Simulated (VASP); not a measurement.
A convergence study with VASP on Si (diamond): a few settings are varied, all else stays as given below, so the limit is that of these other settings. The cell's lengths are 1 % over those of the tabulated start and one atom is moved, so it is off equilibrium.

```yaml
crystal:
  lattice:
    - [0.00000, 2.74266, 2.74266]
    - [2.74266, 0.00000, 2.74266]
    - [2.74266, 2.74266, 0.00000]
  atoms:
    - { symbol: Si, position: [0.00000, 0.00000, 0.00000] }
    - { symbol: Si, position: [0.23895, 0.26105, 0.26105] }
```

All values below come from LDA (Ceperley-Alder, Perdew-Zunger), VASP's LDA PAW potentials (set 64) (plane waves; VASP 6.6.1). The last row used: LREAL = Auto, 600 eV cut-off, 7×7×7 Γ-centred mesh, Gaussian smearing of 0.050 eV, potentials Si.

Gaps are read on the run's mesh, which can miss a band edge. With LREAL = Auto the projectors are applied in real space, an approximation whose error makes pressures and forces scatter from one cut-off to the next.

| setting | E (eV/atom) | pressure (GPa) | largest force (eV/Å) | gap on the mesh (eV) | plane waves |
|---|---|---|---|---|---|
| ENCUT = 300, LREAL = .FALSE., PREC = Normal | -5.9284 | -3.96 | 0.754 | 0.191 | 531 |
| ENCUT = 400, LREAL = .FALSE., PREC = Normal | -5.9315 | -3.86 | 0.751 | 0.188 | 760 |
| ENCUT = 500, LREAL = .FALSE., PREC = Normal | -5.9316 | -3.86 | 0.751 | 0.188 | 1067 |
| ENCUT = 600, LREAL = .FALSE., PREC = Normal | -5.9318 | -3.85 | 0.751 | 0.188 | 1411 |
| ENCUT = 300, LREAL = .FALSE., PREC = Accurate | -5.9284 | -3.96 | 0.754 | 0.191 | 531 |
| ENCUT = 400, LREAL = .FALSE., PREC = Accurate | -5.9315 | -3.86 | 0.751 | 0.188 | 760 |
| ENCUT = 500, LREAL = .FALSE., PREC = Accurate | -5.9316 | -3.86 | 0.751 | 0.188 | 1067 |
| ENCUT = 600, LREAL = .FALSE., PREC = Accurate | -5.9318 | -3.85 | 0.751 | 0.188 | 1411 |
| ENCUT = 300, LREAL = Auto, PREC = Normal | -5.9298 | -4.04 | 0.754 | 0.192 | 531 |
| ENCUT = 400, LREAL = Auto, PREC = Normal | -5.9321 | -3.91 | 0.752 | 0.188 | 760 |
| ENCUT = 500, LREAL = Auto, PREC = Normal | -5.9322 | -3.81 | 0.755 | 0.188 | 1067 |
| ENCUT = 600, LREAL = Auto, PREC = Normal | … | -3.98 | 0.735 | 0.188 | 1411 |
| ENCUT = 300, LREAL = Auto, PREC = Accurate | … | … | 0.754 | 0.191 | 531 |
| ENCUT = 400, LREAL = Auto, PREC = Accurate | -5.9320 | -3.86 | 0.752 | 0.188 | 760 |
| ENCUT = 500, LREAL = Auto, PREC = Accurate | -5.9320 | -3.89 | 0.750 | 0.188 | 1067 |
| ENCUT = 600, LREAL = Auto, PREC = Accurate | -5.9320 | -3.83 | 0.752 | 0.188 | 1411 |

Task: Some entries are withheld; supply them.

Result: 
- ENCUT = 600, LREAL = Auto, PREC = Normal, E (eV/atom): -5.9319
- ENCUT = 300, LREAL = Auto, PREC = Accurate, E (eV/atom): -5.9287
- ENCUT = 300, LREAL = Auto, PREC = Accurate, pressure (GPa): -3.97

Left out are rungs that failed or repeat a setting and relaxations that didn't move; long series are thinned to 24 rows.

The compound is Si in the diamond structure. The cell was not relaxed at this level, it is distorted from the ideal structure.
